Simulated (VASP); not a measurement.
All values below come from PBEsol GGA, VASP's PBE PAW potentials (set 64) (plane waves; VASP 6.6.1).

A VASP calculation is set up with these files.

KPOINTS:
```
Automatic mesh
0
Gamma
6 6 6
0 0 0
```

**INCAR**
```
PREC=Accurate
LCALCPOL=T
LMAXMIX=4   # l cut-off of mixed one-centre charges
ALGO=Normal
LREAL=F   # projection in real space or not
GGA=PS   # PBEsol
NELM=100   # most electronic steps
ENCUT=520   # plane-wave cut-off (eV)
ISIF=2   # forces and stress, cell fixed
ISMEAR=0   # Gaussian
DIPOL=0.123 0.137 0.151
SIGMA=0.01
LASPH=T   # aspherical one-centre terms
LCHARG=F
LWAVE=F
EDIFF=1E-7   # SCF stop (eV)
SYSTEM=PdF4
```

POSCAR:
```
PdF4
1
    0.0000000000     4.6880320816     2.9079007482
    4.5925785492     0.0000000000     2.9079007482
    4.5925785492     4.6880320816     0.0000000000
Pd F
2 8
Direct
  0.2610289492   0.2610289492   0.7389710508
  0.5110289492   0.5110289492   0.9889710508
  0.7099406757   0.7481163269   0.9754353357
  0.7481163269   0.7099406757   0.5665076617
  0.6834923383   0.2745646643   0.5018836731
  0.2745646643   0.6834923383   0.5400593243
  0.7980829950   0.2058310533   0.0160618694
  0.2058310533   0.7980829950   0.9800240823
  0.2699759177   0.2339381306   0.0441689467
  0.2339381306   0.2699759177   0.4519170050
```

POTCAR, in this order: Pd F (PBE.64 set). Program: vasp_std.

Output of the run:

File OUTCAR:
```
 ion  position               nearest neighbor table
   1  0.261  0.261  0.739-   6 1.85   5 1.85   9 1.95  10 1.95   7 2.02   8 2.02
   2  0.511  0.511  0.989-   3 1.85   4 1.85   7 1.95   8 1.95   9 2.02  10 2.02
   3  0.710  0.748  0.975-   2 1.85
   4  0.748  0.710  0.567-   2 1.85
   5  0.683  0.275  0.502-   1 1.85
   6  0.275  0.683  0.540-   1 1.85
   7  0.798  0.206  0.016-   2 1.95   1 2.02
   8  0.206  0.798  0.980-   2 1.95   1 2.02
   9  0.270  0.234  0.044-   1 1.95   2 2.02
  10  0.234  0.270  0.452-   1 1.95   2 2.02
  LATTYP: Found a face centered orthorhombic cell.
 ALAT       =     5.8158014964
 B/A-ratio  =     1.5793450145
 C/A-ratio  =     1.6121705957
 Subroutine PRICEL returns:
 Original cell was already a primitive cell.
 Subroutine GETGRP returns: Found  4 space group operations
The static configuration has the point symmetry C_2 .
 The point group associated with its full space group is C_2v.
The dynamic configuration has the point symmetry C_2 .
 Subroutine INISYM returns: Found  4 space group operations
 Subroutine IBZKPT returns following result:
 Found     46 irreducible k-points:

...
```

**OSZICAR**
```
       N       E                     dE             d eps       ncg     rms          rms(c)
DAV:   1     0.605315884476E+03    0.60532E+03   -0.44525E+04  4140   0.166E+03
DAV:   2    -0.148482526718E+02   -0.62016E+03   -0.59704E+03  4745   0.401E+02
DAV:   3    -0.520755129499E+02   -0.37227E+02   -0.36976E+02  4530   0.105E+02
DAV:   4    -0.524669161287E+02   -0.39140E+00   -0.39108E+00  4668   0.116E+01
DAV:   5    -0.524718033378E+02   -0.48872E-02   -0.48864E-02  4550   0.125E+00    0.432E+01
DAV:   6    -0.417308913479E+02    0.10741E+02   -0.51041E+01  4385   0.591E+01    0.294E+01
DAV:   7    -0.396765132867E+02    0.20544E+01   -0.95673E+00  4425   0.349E+01    0.140E+01
DAV:   8    -0.393991441314E+02    0.27737E+00   -0.22526E+00  4555   0.141E+01    0.636E+00
DAV:   9    -0.393609408620E+02    0.38203E-01   -0.19097E-01  4480   0.357E+00    0.182E+00
DAV:  10    -0.393434434129E+02    0.17497E-01   -0.40829E-02  4490   0.166E+00    0.824E-01
DAV:  11    -0.393417929304E+02    0.16505E-02   -0.98566E-03  4525   0.768E-01    0.172E-01
DAV:  12    -0.393413857945E+02    0.40714E-03   -0.13011E-03  5414   0.390E-01    0.919E-02
DAV:  13    -0.393414190718E+02   -0.33277E-04   -0.27776E-04  4505   0.982E-02    0.486E-02
DAV:  14    -0.393414095446E+02    0.95272E-05   -0.59677E-05  4550   0.609E-02    0.121E-02
DAV:  15    -0.393414100241E+02   -0.47947E-06   -0.13207E-05  4515   0.205E-02    0.451E-03
DAV:  16    -0.393414097927E+02    0.23144E-06   -0.12635E-06  4565   0.668E-03    0.375E-03
DAV:  17    -0.393414097430E+02    0.49630E-07   -0.51301E-08  2520   0.190E-03
   1 F= -.39341410E+02 E0= -.39341410E+02  d E =-.167161E-17
```

### OUTCAR
```
------------------------ aborting loop because EDIFF is reached ----------------------------------------
  FORCE on cell =-STRESS in cart. coord.  units (eV):
  Direction    XX          YY          ZZ          XY          YZ          ZX
  --------------------------------------------------------------------------------------
  Total       -0.1482740     -0.1186318      0.0042729      0.0000000      0.0000000      0.0000000
  in kB       -1.8972244     -1.5179406      0.0546731      0.0000000      0.0000000      0.0000000
  external PRESSURE =      -1.1201640 kB  Pullay stress =       0.0000000 kB
  volume of cell :      125.22
      direct lattice vectors                 reciprocal lattice vectors
     0.000000000  4.688032082  2.907900748    -0.108871301  0.106654560  0.171945346
     4.592578549  0.000000000  2.907900748     0.108871301 -0.106654560  0.171945346
     4.592578549  4.688032082  0.000000000     0.108871301  0.106654560 -0.171945346
 POSITION                                       TOTAL-FORCE (eV/Angst)
 -----------------------------------------------------------------------------------
      4.59258      4.68803      1.51809         0.000000      0.000000     -0.018398
      6.88887      7.03205      2.97204        -0.000000     -0.000000     -0.018398
      7.91555      7.90110      4.23989         0.000082      0.007302     -0.006392
      5.86219      6.16300      4.23989        -0.000082     -0.007302     -0.006392
      3.56590      5.55708      2.78593        -0.000082      0.007302     -0.006392
      5.61926      3.81898      2.78593         0.000082     -0.007302     -0.006392
      1.01906      3.81674      2.91928        -0.000053      0.002880      0.015590
      8.16610      5.55933      2.91928         0.000053     -0.002880      0.015590
      1.27723      1.47272      1.46533         0.000053      0.002880      0.015590
      3.31535      3.21531      1.46533        -0.000053     -0.002880      0.015590
 -----------------------------------------------------------------------------------
    total drift:                               -0.000094      0.000072      0.000778
  FREE ENERGIE OF THE ION-ELECTRON SYSTEM (eV)
  ---------------------------------------------------
  free  energy   TOTEN  =       -39.3414097430 eV

  energy  without entropy=      -39.3414097430  energy(sigma->0) =      -39.34140974

            Ionic dipole moment: p[ion]=(   -13.26337    -8.55097   -15.65513 ) |e| Angst

 Total electronic dipole moment: p[elc]=(     4.59258     4.68803     1.50622 ) |e| Angst
```
(Selected blocks of OUTCAR.)

The structure comes from a computed database's PdF4 entry (Fdd2); how it stands against other phases isn't given here. It was relaxed first.
